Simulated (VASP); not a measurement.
VASP runs on SbMo (space group P6_3/mmc) share one base input (PBE GGA, plane waves, VASP's PBE PAW potentials (set 64)) and change the settings named in each case.

**POSCAR**
```
SbMo
1.0
  4.2952080000   0.0000000000   0.0000000000
 -2.1476040000   3.7197590000   0.0000000000
  0.0000000000   0.0000000000   5.9864690000
Mo Sb
2 2
Cartesian
  0.0000000000   0.0000000000   0.0000000000
  0.0000000000   0.0000000000   2.9932345000
 -0.0000021476   2.4798405733   1.4966172500
  2.1476061476   1.2399184267   4.4898517500
```

KPOINTS:
```
Automatic mesh
0
Gamma
5 5 3
0 0 0
```

**INCAR**
```
ALGO=Normal
EDIFF=1E-6
ENCUT=300
GGA=PE
ISIF=2
ISMEAR=0
LASPH=T
LCHARG=F
LMAXMIX=4
LREAL=F
LWAVE=F
NELM=100
PREC=Accurate
SIGMA=0.05
SYSTEM=SbMo
```

POTCAR, in this order: Mo_sv Sb (PBE.64 set). Program: vasp_std.

| change | E(σ→0) (eV/atom) | pressure (GPa) | −TS (eV) |
|---|---|---|---|
| base run | -7.0485 | -12.00 | -0.0070 |
| GGA = PS | -7.6201 | -15.90 | -0.0074 |
| GGA_COMPAT = .FALSE., LNONCOLLINEAR = .TRUE., LSORBIT = .TRUE., MAGMOM = 0.0 0.0 0.0 0.0 0.0 0.0 0.0 0.0 0.0 0.0 0.0 0.0, program vasp_ncl | -7.1338 | … | … |
| KPOINTS 4×4×2 Γ-centred mesh | -7.0301 | -11.78 | -0.0159 |

Fill in the missing entries.

- GGA_COMPAT = .FALSE., LNONCOLLINEAR = .TRUE., LSORBIT = .TRUE., MAGMOM = 0.0 0.0 0.0 0.0 0.0 0.0 0.0 0.0 0.0 0.0 0.0 0.0, program vasp_ncl, pressure (GPa): -11.82
- GGA_COMPAT = .FALSE., LNONCOLLINEAR = .TRUE., LSORBIT = .TRUE., MAGMOM = 0.0 0.0 0.0 0.0 0.0 0.0 0.0 0.0 0.0 0.0 0.0 0.0, program vasp_ncl, −TS (eV): -0.0086

Energies of different potentials or functionals have different zeros.  Unless said otherwise, spin-orbit coupling is left out, though it shifts the bands of the heavy elements here. At 300 eV the pressure can carry a Pulay error. The k-meshes are coarse for a metal: going from 5×5×3 to 4×4×2 moves the pressure and −TS by more than spin-orbit coupling does, so the small shifts with spin-orbit coupling in these two columns are not converged.

Left out are runs that ran out of time, are held back, or changed the cell or the kind of run, fixed moments of cells without a moment, rows past the twelfth, gaps on odd meshes, pressures of charged cells and columns that move by less than the noise.

The structure was generated: SbMo was put into an ordered model structure, which need not be its known phase. The cell was not relaxed at this level.
